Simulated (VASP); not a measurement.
Computed with PBE GGA, VASP's PBE PAW potentials (set 64) (plane waves; VASP).

A VASP calculation is set up with these files.

### INCAR
```
ALGO  =  Normal
EDIFF  =  1E-6
EDIFFG  =  -0.02
ENCUT  =  500
GGA  =  PE
IBRION  =  2
ISIF  =  3
ISMEAR  =  1
LASPH  =  .True.
LCHARG  =  .False.
LMAXMIX  =  4
LREAL  =  .False.
LWAVE  =  .False.
NELM  =  100
NSW  =  40
PREC  =  Accurate
PSTRESS  =  200
SIGMA  =  0.1
SYSTEM  =  Te
```

**POSCAR**
```
Te
1
    1.7722347312    -3.0695048395    -0.0000000000
    1.7722347312     3.0695048395     0.0000000000
   -0.0000000000    -0.0000000000     6.5829686464
Te
3
Direct
  0.9999999832   0.3330000627   0.6666670000
  0.6669999543   0.6669999543   0.0000000000
  0.3330000627   0.9999999832   0.3333330000
```

### KPOINTS
```
Automatic mesh
0
Gamma
10 10 5
0 0 0
```

POTCAR, in this order: Te (PBE.64 set). Program: vasp_std.

Output of the run:

**OUTCAR**
```
 ion  position               nearest neighbor table
   1  1.000  0.333  0.667-   3 3.00   2 3.00   2 3.00   2 3.00   3 3.00   3 3.00
   2  0.667  0.667  0.000-   3 3.00   1 3.00   1 3.00   3 3.00   3 3.00   1 3.00
   3  0.333  1.000  0.333-   1 3.00   2 3.00   2 3.00   2 3.00   1 3.00   1 3.00
  LATTYP: Found a base centered orthorhombic cell.
 ALAT       =     3.5444694624
 B/A-ratio  =     1.7319967753
 C/A-ratio  =     1.8572507723
 Subroutine PRICEL returns:
 Original cell was already a primitive cell.
 Subroutine GETGRP returns: Found  2 space group operations
The static configuration has the point symmetry C_2 .
The dynamic configuration has the point symmetry C_2 .
 Subroutine INISYM returns: Found  2 space group operations
 Subroutine IBZKPT returns following result:
 Found    141 irreducible k-points:

 Following reciprocal coordinates:
            Coordinates               Weight
  0.000000  0.000000  0.000000      1.000000
  0.100000  0.000000  0.000000      4.000000
  0.200000  0.000000  0.000000      4.000000
  0.300000  0.000000  0.000000      4.000000
  0.400000 -0.000000  0.000000      4.000000
  0.500000  0.000000  0.000000      2.000000
...
```

**OSZICAR**
```
       N       E                     dE             d eps       ncg     rms          rms(c)
DAV:   1     0.797099730343E+02    0.79710E+02   -0.68431E+03  3666   0.112E+03
DAV:   2    -0.313960384066E+01   -0.82850E+02   -0.79635E+02  4887   0.166E+02
DAV:   3    -0.780183136032E+01   -0.46622E+01   -0.45795E+01  4451   0.443E+01
DAV:   4    -0.786419433475E+01   -0.62363E-01   -0.62289E-01  4139   0.627E+00
DAV:   5    -0.786533924043E+01   -0.11449E-02   -0.11449E-02  4362   0.905E-01    0.178E+01
DAV:   6    -0.786737613475E+01   -0.20369E-02   -0.14661E-03  4156   0.343E-01    0.108E+01
DAV:   7    -0.786925305469E+01   -0.18769E-02   -0.25801E-03  3946   0.466E-01    0.795E-02
DAV:   8    -0.786928802981E+01   -0.34975E-04   -0.47779E-05  4733   0.507E-02    0.733E-02
DAV:   9    -0.786930286087E+01   -0.14831E-04   -0.21311E-05  3971   0.399E-02    0.470E-02
DAV:  10    -0.786930013794E+01    0.27229E-05   -0.34137E-07  2543   0.546E-03    0.112E-02
DAV:  11    -0.786930030741E+01   -0.16947E-06   -0.11720E-07  2213   0.261E-03
   1 F= 0.10711782E+01 E0= 0.10716799E+01  d E =0.107118E+01
       N       E                     dE             d eps       ncg     rms          rms(c)
DAV:   1    -0.790330343749E+01   -0.34003E-01   -0.19716E-02  3831   0.746E-01    0.129E-01
DAV:   2    -0.790290814780E+01    0.39529E-03   -0.56994E-04  3781   0.166E-01    0.884E-02
DAV:   3    -0.790273095827E+01    0.17719E-03   -0.18744E-04  3941   0.746E-02    0.401E-02
DAV:   4    -0.790270176900E+01    0.29189E-04   -0.45782E-05  4056   0.357E-02    0.749E-02
DAV:   5    -0.790270204166E+01   -0.27267E-06   -0.29012E-06  3616   0.107E-02
   2 F= 0.10709593E+01 E0= 0.10714292E+01  d E =-.218818E-03
       N       E                     dE             d eps       ncg     rms          rms(c)
DAV:   1    -0.789788875347E+01    0.48130E-02   -0.41838E-04  3841   0.109E-01    0.186E-02
DAV:   2    -0.789788091842E+01    0.78350E-05   -0.12202E-05  3776   0.243E-02    0.130E-02
DAV:   3    -0.789787793567E+01    0.29828E-05   -0.39535E-06  3876   0.108E-02    0.558E-03
DAV:   4    -0.789787766602E+01    0.26965E-06   -0.82985E-07  1973   0.511E-03
   3 F= 0.10709522E+01 E0= 0.10714233E+01  d E =-.225922E-03
       N       E                     dE             d eps       ncg     rms          rms(c)
DAV:   1    -0.789976259291E+01   -0.18847E-02   -0.56686E-03  3726   0.424E-01    0.985E-02
DAV:   2    -0.789973376625E+01    0.28827E-04   -0.13731E-04  3926   0.771E-02    0.292E-02
DAV:   3    -0.789971729147E+01    0.16475E-04   -0.16721E-05  3906   0.248E-02    0.101E-02
DAV:   4    -0.789971540709E+01    0.18844E-05   -0.50430E-06  3906   0.132E-02    0.823E-03
DAV:   5    -0.789971558353E+01   -0.17644E-06   -0.18267E-07  1973   0.297E-03
   4 F= 0.10707512E+01 E0= 0.10712213E+01  d E =-.201026E-03
       N       E                     dE             d eps       ncg     rms          rms(c)
DAV:   1    -0.790260745079E+01   -0.28920E-02   -0.15410E-02  3716   0.698E-01    0.155E-01
DAV:   2    -0.790253213893E+01    0.75312E-04   -0.37077E-04  3926   0.127E-01    0.433E-02
DAV:   3    -0.790248955117E+01    0.42588E-04   -0.40040E-05  3906   0.386E-02    0.187E-02
DAV:   4    -0.790248318413E+01    0.63670E-05   -0.15592E-05  4046   0.232E-02    0.136E-02
DAV:   5    -0.790248355706E+01   -0.37293E-06   -0.58687E-07  2038   0.526E-03
   5 F= 0.10706215E+01 E0= 0.10712025E+01  d E =-.330740E-03
```

OUTCAR:
```
------------------------ aborting loop because EDIFF is reached ----------------------------------------
  FORCE on cell =-STRESS in cart. coord.  units (eV):
  Direction    XX          YY          ZZ          XY          YZ          ZX
  --------------------------------------------------------------------------------------
  Total        8.9795582      8.9703749      8.9730732      0.0000000      0.0025168      0.0000000
  in kB      200.1438322    199.9391472    199.9992906      0.0000000      0.0560974      0.0000000
  external PRESSURE =       0.0274233 kB  Pullay stress =     200.0000000 kB
  volume of cell :       71.88
      direct lattice vectors                 reciprocal lattice vectors
     1.779202022 -3.081514608 -0.000181759     0.281024860 -0.162257872  0.000009651
     1.779202022  3.081514608  0.000181759     0.281024860  0.162257872 -0.000009651
     0.000000000  0.000389920  6.555470244     0.000000000 -0.000008998  0.152544359
 POSITION                                       TOTAL-FORCE (eV/Angst)
 -----------------------------------------------------------------------------------
      2.37197     -2.05460      4.37019         0.001059      0.001832      0.000010
      2.37287      0.00000      0.00000        -0.002118     -0.000000      0.000000
      2.37197      2.05499      2.18528         0.001059     -0.001832     -0.000010
 -----------------------------------------------------------------------------------
    total drift:                                0.000000     -0.000000     -0.000000
  FREE ENERGIE OF THE ION-ELECTRON SYSTEM (eV)
  ---------------------------------------------------
  free  energy   TOTEN  =        -7.9024835571 eV

  energy  without entropy=       -7.9007405779  energy(sigma->0) =       -7.90190256
  enthalpy is  TOTEN    =         1.0706214929 eV   P V=        8.9731050500

 reached required accuracy - stopping structural energy minimisation
```
(Selected blocks of OUTCAR.)

**CONTCAR**
```
Te
   1.00000000000000
     1.7792020221537617   -3.0815146080294427   -0.0001817588644884
     1.7792020221537617    3.0815146080294427    0.0001817588644884
     0.0000000000000000    0.0003899195141857    6.5554702435065852
  Te
     3
Direct
     0.9999999733697221    0.3331654298536790    0.6666664957024629
     0.6668345969766026    0.6668345969766026    0.0000000000000000
     0.3331654298536790    0.9999999733697221    0.3333335042975371
```

The cell was first built as trigonal tellurium (P3_121), but at the start of this run its helical chains are already gone: each atom has six neighbours at about 3.00 Å. The relaxed cell keeps this nearly rhombohedral, metallic arrangement, which isn't shown to be the most stable phase at this pressure. This run relaxes it under an external pressure of 20 GPa. Only the two symmetry operations found at the start were kept, so distortions that break them aren't found.
